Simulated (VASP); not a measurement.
Level of theory: LDA (Ceperley-Alder, Perdew-Zunger), VASP's LDA PAW potentials (set 64) (plane waves; VASP).

VASP ran on this input.

### KPOINTS
```
Automatic mesh
0
Gamma
8 8 8
0 0 0
```

### POSCAR
```
NaCNO
1
    1.7257858733     0.9963825646     4.9883423999
   -1.7257858733     0.9963825646     4.9883423999
   -0.0000000000    -1.9927660546     4.9883423966
Na C N O
1 1 1 1
Direct
  0.4965284488   0.4965284488   0.4965284488
  0.9986780764   0.9986780764   0.9986780764
  0.0778190860   0.0778190860   0.0778190861
  0.9169673887   0.9169673887   0.9169673887
```

INCAR:
```
# general
SYSTEM = NaCNO
PREC   = Accurate
ENCUT  = 520   # plane-wave cut-off (eV)
LREAL  = .FALSE.   # projection in real space or not
LASPH  = .TRUE.

# electronic loop
EDIFF  = 1E-7
NELM   = 100   # most electronic steps
ALGO   = Normal

# smearing
ISMEAR = -5   # tetrahedra, Bloechl

# ions
ISIF   = 2   # forces and stress, cell fixed

# output
LWAVE  = .FALSE.
LCHARG = .TRUE.
LORBIT = 11
NEDOS  = 601

# other
LEFG   = .TRUE.
```

POTCAR, in this order: Na_pv C N O (LDA.64 set). Program: vasp_std.

What does the run give for the energy per atom (σ→0), band gap (on the k-mesh)?

- energy per atom (σ→0): -7.479 eV/atom
- band gap (on the k-mesh): 4.27 eV

File OSZICAR:
```
...
DAV:   9    -0.299146446295E+02    0.73429E-02   -0.19748E-02  2482   0.131E+00    0.374E-01
DAV:  10    -0.299140624275E+02    0.58220E-03   -0.39848E-03  2622   0.615E-01    0.118E-01
DAV:  11    -0.299141231809E+02   -0.60753E-04   -0.76158E-04  2538   0.285E-01    0.482E-02
DAV:  12    -0.299141172575E+02    0.59234E-05   -0.18958E-04  2398   0.149E-01    0.212E-02
DAV:  13    -0.299141209147E+02   -0.36572E-05   -0.33952E-05  2146   0.476E-02    0.737E-03
DAV:  14    -0.299141201851E+02    0.72960E-06   -0.26697E-06  2664   0.250E-02    0.271E-03
DAV:  15    -0.299141202147E+02   -0.29631E-07   -0.83085E-07  2034   0.738E-03
   1 F= -.29914120E+02 E0= -.29914120E+02  d E =0.000000E+00
```

The structure comes from a computed database's NaCNO entry (R3m); how it stands against other phases isn't given here. It was relaxed first, which changed the volume by -13 %.
